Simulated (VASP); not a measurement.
All values below come from PBEsol GGA, VASP's PBE PAW potentials (set 64) (plane waves; VASP 6.6.1).

A VASP calculation is set up with these files.

**INCAR**
```
ALGO  =  Normal
EDIFF  =  1E-6
EDIFFG  =  -0.02
ENCUT  =  500
GGA  =  PS
IBRION  =  2
ISIF  =  3
ISMEAR  =  0
LASPH  =  .True.
LCHARG  =  .False.
LMAXMIX  =  4
LREAL  =  .False.
LWAVE  =  .False.
NELM  =  100
NSW  =  40
PREC  =  Accurate
PSTRESS  =  50
SIGMA  =  0.05
SYSTEM  =  RuSi
```

KPOINTS:
```
kpoints
0
gamma
 5 5 5
```

POSCAR:
```
RuSi
1
    4.6583393756     0.0000000000     0.0000000000
    0.0000000000     4.6583393756    -0.0000000000
    0.0000000000    -0.0000000000     4.6583393756
Si Ru
4 4
Direct
  0.1608850911   0.3391149089   0.6608850911
  0.6608850911   0.1608850911   0.3391149089
  0.8391149089   0.8391149089   0.8391149089
  0.3391149089   0.6608850911   0.1608850911
  0.8669687087   0.6330312913   0.3669687087
  0.3669687087   0.8669687087   0.6330312913
  0.1330312913   0.1330312913   0.1330312913
  0.6330312913   0.3669687087   0.8669687087
```

POTCAR, in this order: Si Ru_pv (PBE.64 set). Program: vasp_std.

Output of the run:

### OSZICAR
```
       N       E                     dE             d eps       ncg     rms          rms(c)
DAV:   1     0.719683819248E+03    0.71968E+03   -0.40140E+04   946   0.166E+03
DAV:   2    -0.365001099540E+02   -0.75618E+03   -0.74129E+03   967   0.493E+02
DAV:   3    -0.720457677562E+02   -0.35546E+02   -0.35014E+02  1158   0.955E+01
DAV:   4    -0.727580177392E+02   -0.71225E+00   -0.71036E+00  1124   0.128E+01
DAV:   5    -0.727706587001E+02   -0.12641E-01   -0.12637E-01  1222   0.174E+00    0.370E+01
DAV:   6    -0.698328274824E+02    0.29378E+01   -0.23175E+01  1069   0.277E+01    0.805E+00
DAV:   7    -0.693863909335E+02    0.44644E+00   -0.29100E+00  1075   0.957E+00    0.809E+00
DAV:   8    -0.692635370758E+02    0.12285E+00   -0.41496E-01  1027   0.353E+00    0.751E-01
DAV:   9    -0.692618363119E+02    0.17008E-02   -0.16531E-02  1204   0.636E-01    0.470E-01
DAV:  10    -0.692611652664E+02    0.67105E-03   -0.27104E-03  1062   0.337E-01    0.130E-01
DAV:  11    -0.692611367714E+02    0.28495E-04   -0.28046E-04  1113   0.938E-02    0.578E-02
DAV:  12    -0.692611377515E+02   -0.98012E-06   -0.15111E-05  1102   0.225E-02    0.119E-02
DAV:  13    -0.692611352357E+02    0.25158E-05   -0.23520E-06   646   0.987E-03    0.445E-03
DAV:  14    -0.692611350717E+02    0.16393E-06   -0.32224E-07   566   0.328E-03
   1 F= -.66106473E+02 E0= -.66106470E+02  d E =-.661065E+02
```

OUTCAR:
```
------------------------ aborting loop because EDIFF is reached ----------------------------------------
  FORCE on cell =-STRESS in cart. coord.  units (eV):
  Direction    XX          YY          ZZ          XY          YZ          ZX
  --------------------------------------------------------------------------------------
  Total        3.1666269      3.1666269      3.1666269     -0.0000000     -0.0000000     -0.0000000
  in kB       50.1896422     50.1896422     50.1896422     -0.0000000     -0.0000000     -0.0000000
  external PRESSURE =       0.1896422 kB  Pullay stress =      50.0000000 kB
  volume of cell :      101.09
      direct lattice vectors                 reciprocal lattice vectors
     4.658339376  0.000000000  0.000000000     0.214668773  0.000000000  0.000000000
     0.000000000  4.658339376  0.000000000     0.000000000  0.214668773  0.000000000
     0.000000000  0.000000000  4.658339376     0.000000000  0.000000000  0.214668773
 POSITION                                       TOTAL-FORCE (eV/Angst)
 -----------------------------------------------------------------------------------
      0.74946      1.57971      3.07863         0.000599     -0.000599      0.000599
      3.07863      0.74946      1.57971         0.000599      0.000599     -0.000599
      3.90888      3.90888      3.90888        -0.000599     -0.000599     -0.000599
      1.57971      3.07863      0.74946        -0.000599      0.000599      0.000599
      4.03863      2.94887      1.70946         0.000132     -0.000132      0.000132
      1.70946      4.03863      2.94887         0.000132      0.000132     -0.000132
      0.61970      0.61970      0.61970        -0.000132     -0.000132     -0.000132
      2.94887      1.70946      4.03863        -0.000132      0.000132      0.000132
 -----------------------------------------------------------------------------------
    total drift:                                0.000000      0.000000     -0.000000
  FREE ENERGIE OF THE ION-ELECTRON SYSTEM (eV)
  ---------------------------------------------------
  free  energy   TOTEN  =       -69.2611350717 eV

  energy  without entropy=      -69.2611287988  energy(sigma->0) =      -69.26113194
  enthalpy is  TOTEN    =       -66.1064733408 eV   P V=        3.1546617309

 reached required accuracy - stopping structural energy minimisation
```
(Selected blocks of OUTCAR.)

File OUTCAR:
```
 val. band max:       12.6955030634   @ k =   0.2000   0.0000   0.0000

 cond. band min:      12.9494015222   @ k =   0.4000   0.2000   0.0000


 Fermi energy:        12.8190660255

 k-point     1 :       0.0000    0.0000    0.0000
  band No.  band energies     occupation
      1     -30.2425      2.00000
      2     -30.2425      2.00000
      3     -30.2425      2.00000
      4     -30.0511      2.00000
      5     -30.0511      2.00000
      6     -30.0511      2.00000
      7     -30.0402      2.00000
      8     -29.8746      2.00000
      9     -29.8746      2.00000
     10     -29.8036      2.00000
     11     -29.8036      2.00000
     12     -29.8036      2.00000
     13      -0.0770      2.00000
     14       4.1588      2.00000
     15       4.1588      2.00000
     16       4.1588      2.00000
     17       7.0927      2.00000
     18       7.0927      2.00000
     19       7.0927      2.00000
     20       7.9689      2.00000
     21       7.9689      2.00000
     22       7.9689      2.00000
     23       7.9987      2.00000
     24       8.8568      2.00000
     25       8.8568      2.00000
     26       8.9226      2.00000
     27       8.9226      2.00000
     28       8.9226      2.00000
     29      10.1955      2.00000
     30      10.1955      2.00000
     31      10.1955      2.00000
     32      12.2298      2.00000
     33      12.2298      2.00000
     34      12.2298      2.00000
     35      12.4167      2.00000
     36      12.4167      2.00000
     37      13.8102      0.00000
     38      13.8102      0.00000
     39      13.8102      0.00000
     40      15.9974      0.00000
     41      15.9974      0.00000
     42      15.9974      0.00000
     43      17.3390      0.00000

 k-point     2 :       0.2000    0.0000    0.0000
  band No.  band energies     occupation
      1     -30.2698      2.00000
      2     -30.2498      2.00000
      3     -30.1986      2.00000
      4     -30.0897      2.00000
      5     -30.0717      2.00000
...
```

The compound is RuSi in the B20 structure. It was relaxed first under an external pressure of 5 GPa.
